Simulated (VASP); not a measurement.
## MnFe4Pt3N (an interface model): single point with PBEsol

Crystal: MnFe4Pt3N (an interface model).

```
Fe N Pt Mn
1.0
     3.85434    0.00199   -0.00385
     0.00199    3.85743    0.00169
    -0.00851    0.00374    8.50326
Fe N Pt Mn
4 1 3 1
Direct
  0.32474 0.75724 0.17148
  0.78516 0.74709 0.37757
  0.31467 0.22486 0.37612
  0.79538 0.23664 0.17235
  0.05975 0.49186 0.06314
  0.84053 0.43952 0.59948
  0.33721 0.42448 0.83347
  0.82733 0.93793 0.84218
  0.33839 0.92258 0.59984
```

The cell was built by a generator and needn't be a form met in nature.

- Program: VASP 6.6.1
- Task: single point
- Functional: PBEsol
- Potentials or basis: VASP PAW PBE potentials, release 64 (Fe, N, Pt, Mn_pv)
- Cutoff: 520 eV
- k mesh: 5 × 5 × 2
- Occupations: fermi-dirac, width 0.0693 eV
- Spin: no spin polarisation

| Item | Value |
| --- | --- |
| Pressure | -22.5 GPa |
| Largest force | 3.104 eV/Å |
| Band gap on the k mesh | none (metal or under the smearing width) |

Forces in eV/Å, atoms in the order of the input:
```
Fe   0.187  0.453  1.075
Fe  -0.311  1.557 -2.668
Fe   0.053  0.008 -0.428
Fe  -0.344 -0.190  1.065
N    0.896  0.216 -1.152
Pt   0.030 -1.717  1.514
Pt  -0.528  0.022  0.578
Pt  -0.046 -0.392 -0.183
Mn   0.063  0.042  0.201
```

Stress tensor (GPa, compression positive):
```
-23.98   0.80   2.23
  0.80 -20.58  -6.94
  2.23  -6.94 -22.83
```

Levels at points of the mesh, in eV from the Fermi level:
```csv
k point,band 36,band 37,band 38,band 39,band 40,band 41,band 42,band 43,band 44,band 45
"(0.00, 0.00, 0.00)",-0.16,0.07,0.21,0.27,0.29,0.41,0.44,0.54,0.56,0.70
"(0.00, 0.00, 0.50)",-0.17,-0.08,0.01,0.09,0.17,0.23,0.34,0.50,0.57,0.67
```

It took 2.9 min on 1 thread of Intel(R) Xeon(R) 6975P-C (Granite Rapids), on a shared host, peak memory 0.33 GiB.

Caveat: the k mesh is coarse (spacing up to 0.37 Å⁻¹), so the values aren't converged; so large a pressure means that the cell lies far from this level's equilibrium, or that cutoff or potentials fall short; the potentials were made for another functional, which shifts forces and pressure; the run has no spin polarisation. With open d or f shells a metallic result of PBEsol can be an artefact of self-interaction; +U or a hybrid may open a gap.
